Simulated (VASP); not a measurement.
Method: optB86b-vdW, VASP's PBE PAW potentials (set 64) (plane waves; VASP).

The input files of a VASP run:

**KPOINTS**
```
K-points
0
Gamma
11 11 11
```

POSCAR:
```
Eu
1
   -2.1656728640     2.1656728640     2.1656728640
    2.1656728640    -2.1656728640     2.1656728640
    2.1656728640     2.1656728640    -2.1656728640
Eu
1
Direct
  1.0000000000   0.0000000000   0.0000000000
```

INCAR:
```
AGGAC=0.0
ALGO=Normal
EDIFF=1E-6
EDIFFG=-0.01
ENCUT=520
GGA=MK
IBRION=2
ISIF=3
ISMEAR=1
LASPH=.True.
LCHARG=.False.
LMAXMIX=6
LREAL=.False.
LUSE_VDW=.True.
LWAVE=.False.
NELM=100
NSW=60
PARAM1=0.1234
PARAM2=1.0
PREC=Accurate
SIGMA=0.1
SYSTEM=Eu
```

POTCAR, in this order: Eu_2 (PBE.64 set). Program: vasp_std.

The resulting files:

OUTCAR:
```
 ion  position               nearest neighbor table
   1  0.000  0.000  0.000-
  LATTYP: Found a body centered cubic cell.
 ALAT       =     4.3313457280
 Subroutine PRICEL returns:
 Original cell was already a primitive cell.
 Subroutine GETGRP returns: Found 48 space group operations
The static configuration has the point symmetry O_h .
The dynamic configuration has the point symmetry O_h .
 Subroutine INISYM returns: Found 48 space group operations
 Subroutine IBZKPT returns following result:
 Found     56 irreducible k-points:

 Following reciprocal coordinates:
            Coordinates               Weight
  0.000000  0.000000  0.000000      1.000000
  0.090909  0.000000  0.000000     12.000000
  0.181818  0.000000  0.000000     12.000000
  0.272727  0.000000  0.000000     12.000000
  0.363636  0.000000  0.000000     12.000000
  0.454545  0.000000  0.000000     12.000000
  0.090909  0.090909  0.000000     24.000000
  0.181818  0.090909  0.000000     48.000000
  0.272727  0.090909  0.000000     48.000000
  0.363636  0.090909 -0.000000     48.000000
  0.454545  0.090909 -0.000000     24.000000
  0.181818  0.181818  0.000000     24.000000
  0.272727  0.181818  0.000000     48.000000
  0.363636  0.181818 -0.000000     48.000000
  0.272727  0.272727  0.000000     24.000000
  0.363636  0.272727  0.000000     24.000000
  0.090909  0.090909  0.090909      8.000000
  0.181818  0.090909  0.090909     24.000000
  0.272727  0.090909  0.090909     24.000000
  0.363636  0.090909  0.090909     24.000000
 -0.090909  0.090909  0.090909      6.000000
  0.181818  0.181818  0.090909     24.000000
  0.272727  0.181818  0.090909     48.000000
  0.363636  0.181818  0.090909     24.000000
 -0.181818  0.181818  0.090909     24.000000
...
```

### OSZICAR
```
       N       E                     dE             d eps       ncg     rms          rms(c)
DAV:   1     0.121505742119E+02    0.12151E+02   -0.38396E+03   928   0.821E+02
DAV:   2     0.725423111659E+00   -0.11425E+02   -0.11222E+02  1304   0.111E+02
DAV:   3     0.566568644813E+00   -0.15885E+00   -0.15226E+00  1152   0.938E+00
DAV:   4     0.564530169144E+00   -0.20385E-02   -0.20385E-02  1496   0.154E+00
DAV:   5     0.564526923737E+00   -0.32454E-05   -0.32453E-05  1184   0.486E-02    0.713E+00
DAV:   6     0.548341377918E+00   -0.16186E-01   -0.19781E-03  1512   0.430E-01    0.425E+00
DAV:   7     0.538510219593E+00   -0.98312E-02   -0.53354E-03  1432   0.655E-01    0.641E-02
DAV:   8     0.538393152338E+00   -0.11707E-03   -0.19966E-04  1400   0.104E-01    0.158E-02
DAV:   9     0.538375101162E+00   -0.18051E-04   -0.19451E-05  1224   0.296E-02    0.710E-03
DAV:  10     0.538373839166E+00   -0.12620E-05   -0.41429E-06  1368   0.146E-02    0.122E-03
DAV:  11     0.538373764358E+00   -0.74809E-07   -0.66578E-08   672   0.239E-03
   1 F= 0.53837376E+00 E0= 0.53820937E+00  d E =0.538374E+00
       N       E                     dE             d eps       ncg     rms          rms(c)
DAV:   1     0.537420318216E+00   -0.95352E-03   -0.17992E-02  1024   0.140E+00    0.120E-01
DAV:   2     0.537993681558E+00    0.57336E-03   -0.58662E-04  1376   0.251E-01    0.638E-02
DAV:   3     0.538231171663E+00    0.23749E-03   -0.71500E-04  1384   0.261E-01    0.303E-02
DAV:   4     0.538230229446E+00   -0.94222E-06   -0.75646E-06  1184   0.240E-02
   2 F= 0.53823023E+00 E0= 0.53805047E+00  d E =-.143535E-03
       N       E                     dE             d eps       ncg     rms          rms(c)
DAV:   1     0.535351362630E+00   -0.28798E-02   -0.63958E-02   992   0.264E+00    0.227E-01
DAV:   2     0.537398665349E+00    0.20473E-02   -0.21144E-03  1368   0.475E-01    0.121E-01
DAV:   3     0.538246039932E+00    0.84737E-03   -0.25644E-03  1384   0.495E-01    0.576E-02
DAV:   4     0.538245075386E+00   -0.96455E-06   -0.25956E-05  1192   0.448E-02    0.215E-02
DAV:   5     0.538243978458E+00   -0.10969E-05   -0.52750E-06  1456   0.214E-02    0.232E-03
DAV:   6     0.538244224246E+00    0.24579E-06   -0.15048E-07   512   0.383E-03
   3 F= 0.53824422E+00 E0= 0.53803757E+00  d E =-.129540E-03
       N       E                     dE             d eps       ncg     rms          rms(c)
DAV:   1     0.537589702582E+00   -0.65428E-03   -0.13379E-02  1016   0.121E+00    0.103E-01
DAV:   2     0.538012589859E+00    0.42289E-03   -0.43811E-04  1360   0.218E-01    0.549E-02
DAV:   3     0.538188805269E+00    0.17622E-03   -0.53344E-04  1384   0.226E-01    0.263E-02
DAV:   4     0.538190192623E+00    0.13874E-05   -0.54066E-06  1168   0.205E-02    0.993E-03
DAV:   5     0.538191019367E+00    0.82674E-06   -0.10917E-06  1152   0.979E-03
   4 F= 0.53819102E+00 E0= 0.53799645E+00  d E =-.182745E-03
```

### OUTCAR
```
------------------------ aborting loop because EDIFF is reached ----------------------------------------
  FORCE on cell =-STRESS in cart. coord.  units (eV):
  Direction    XX          YY          ZZ          XY          YZ          ZX
  --------------------------------------------------------------------------------------
  Total        0.0044077      0.0044077      0.0044077     -0.0000000      0.0000000     -0.0000000
  in kB        0.1756965      0.1756965      0.1756965     -0.0000000      0.0000000     -0.0000000
  external PRESSURE =       0.1756965 kB  Pullay stress =       0.0000000 kB
  volume of cell :       40.19
      direct lattice vectors                 reciprocal lattice vectors
    -2.157902274  2.157902274  2.157902274     0.000000000  0.231706508  0.231706508
     2.157902274 -2.157902274  2.157902274     0.231706508  0.000000000  0.231706508
     2.157902274  2.157902274 -2.157902274     0.231706508  0.231706508  0.000000000
 POSITION                                       TOTAL-FORCE (eV/Angst)
 -----------------------------------------------------------------------------------
      0.00000     -0.00000      0.00000         0.000000      0.000000     -0.000000
 -----------------------------------------------------------------------------------
    total drift:                                0.000000      0.000000      0.000000
  FREE ENERGIE OF THE ION-ELECTRON SYSTEM (eV)
  ---------------------------------------------------
  free  energy   TOTEN  =         0.5381910194 eV

  energy  without entropy=        0.5376072997  energy(sigma->0) =        0.53799645

 reached required accuracy - stopping structural energy minimisation
```
(Selected blocks of OUTCAR.)

### CONTCAR
```
Eu
   1.00000000000000
    -2.1579022738166524    2.1579022738166524    2.1579022738166524
     2.1579022738166524   -2.1579022738166524    2.1579022738166524
     2.1579022738166524    2.1579022738166524   -2.1579022738166524
  Eu
     1
Direct
     0.0000000000000000    0.0000000000000000    0.0000000000000000
```

OUTCAR:
```
 val. band max:        1.9552679232   @ k =   0.3636   0.2727   0.0000

 cond. band min:       2.0704884062   @ k =  -0.3636  -0.4545   0.1818


 Fermi energy:         2.0043440518

 k-point     1 :       0.0000    0.0000    0.0000
  band No.  band energies     occupation
      1     -16.4020      2.00000
      2     -16.4020      2.00000
      3     -16.4020      2.00000
      4      -1.9318      2.00000
      5       4.6370      0.00000
      6       4.6370      0.00000
      7       4.6370      0.00000
      8       6.4619      0.00000

 k-point     2 :       0.0909    0.0000    0.0000
  band No.  band energies     occupation
      1     -16.4536      2.00000
      2     -16.4176      2.00000
      3     -16.4024      2.00000
      4      -1.7229      2.00000
      5       4.4638      0.00000
      6       4.5335      0.00000
      7       4.8470      0.00000
      8       6.1998      0.00000

 k-point     3 :       0.1818    0.0000    0.0000
  band No.  band energies     occupation
      1     -16.5884      2.00000
      2     -16.4591      2.00000
      3     -16.4034      2.00000
      4      -1.1424      2.00000
      5       4.0606      0.00000
      6       4.0890      0.00000
      7       5.4645      0.00000
      8       6.0286      0.00000

 k-point     4 :       0.2727    0.0000    0.0000
  band No.  band energies     occupation
      1     -16.7577      2.00000
      2     -16.5127      2.00000
      3     -16.4047      2.00000
      4      -0.3398      2.00000
      5       3.5182     -0.00000
      6       3.6237     -0.00000
      7       6.2254      0.00000
      8       6.4483      0.00000

 k-point     5 :       0.3636    0.0000    0.0000
  band No.  band energies     occupation
      1     -16.9068      2.00000
      2     -16.5613      2.00000
      3     -16.4059      2.00000
      4       0.3901      2.00000
      5       3.2817     -0.00000
      6       3.2823     -0.00000
      7       6.4482      0.00000
...
```

The 4f electrons are frozen in the core of the lanthanide potential, so the 4f levels and their magnetism are missing. Eu is a metal: the "val. band max" and "cond. band min" above are only the levels next to the Fermi energy on this k-mesh, not the edges of a gap.

The crystal is elemental Eu in the bcc structure. This run relaxes it. Symmetry was kept, so distortions that lower it aren't found. The start is the result of an earlier pass.
